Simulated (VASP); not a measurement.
All values below come from PBEsol GGA, VASP's PBE PAW potentials (set 64) (plane waves; VASP).

The input files of a VASP run:

INCAR:
```
# general
SYSTEM  = TaTe
PREC    = Accurate
ENCUT   = 400   # plane-wave cut-off (eV)
LREAL   = .False.   # projection in real space or not
LASPH   = .True.   # aspherical one-centre terms

# electronic loop
EDIFF   = 1E-6   # SCF stop (eV)
NELM    = 100   # most electronic steps
ALGO    = Normal   # blocked Davidson
LMAXMIX = 6   # l cut-off of mixed one-centre charges

# smearing
ISMEAR  = 1
SIGMA   = 0.1

# functional
GGA     = PS

# ions
IBRION  = 2   # conjugate gradients
NSW     = 60
ISIF    = 3   # ions, shape and volume
EDIFFG  = -0.01

# output
LWAVE   = .False.
LCHARG  = .False.
```

**POSCAR**
```
TaTe
1
    0.0000000000     2.8132467949     2.8132467949
    2.8132467949     0.0000000000     2.8132467949
    2.8132467949     2.8132467949     0.0000000000
Ta Te
1 1
Direct
  0.0000000000   0.0000000000   1.0000000000
  0.5000000000   0.5000000000   0.5000000000
```

**KPOINTS**
```
Automatic mesh
0
Gamma
10 10 10
0 0 0
```

POTCAR, in this order: Ta_pv Te (PBE.64 set). Program: vasp_std.

Unless said otherwise, spin-orbit coupling is left out, though it shifts the bands of the heavy elements here.

**Question.** Estimate the energy per atom (σ→0) and band gap (on the k-mesh).

**Answer.** 
The energy per atom (σ→0) is -7.279 eV/atom, and the band gap (on the k-mesh) is none (metal, semimetal or under 0.01 eV).

**OSZICAR**
```
...
   2 F= -.14558618E+02 E0= -.14558201E+02  d E =0.594018E-04
       N       E                     dE             d eps       ncg     rms          rms(c)
DAV:   1    -0.145593582787E+02   -0.74093E-03   -0.17762E-02  1188   0.153E+00    0.185E-01
DAV:   2    -0.145588395484E+02    0.51873E-03   -0.11467E-03  1176   0.319E-01    0.598E-02
DAV:   3    -0.145587469632E+02    0.92585E-04   -0.18788E-04  1356   0.123E-01    0.173E-02
DAV:   4    -0.145587383819E+02    0.85813E-05   -0.27319E-05  1228   0.414E-02    0.109E-02
DAV:   5    -0.145587381259E+02    0.25603E-06   -0.10791E-06   768   0.104E-02
   3 F= -.14558738E+02 E0= -.14558297E+02  d E =-.607922E-04
```

The structure was generated: TaTe was put into the rock salt type (Fm-3m), which need not be its known phase. This run relaxes it. Symmetry was kept, so distortions that lower it aren't found. The start is the result of an earlier pass. The electron count is odd and the run is not spin-polarised, which forces a metal. VASP warned that the highest band is occupied, so more bands are needed.
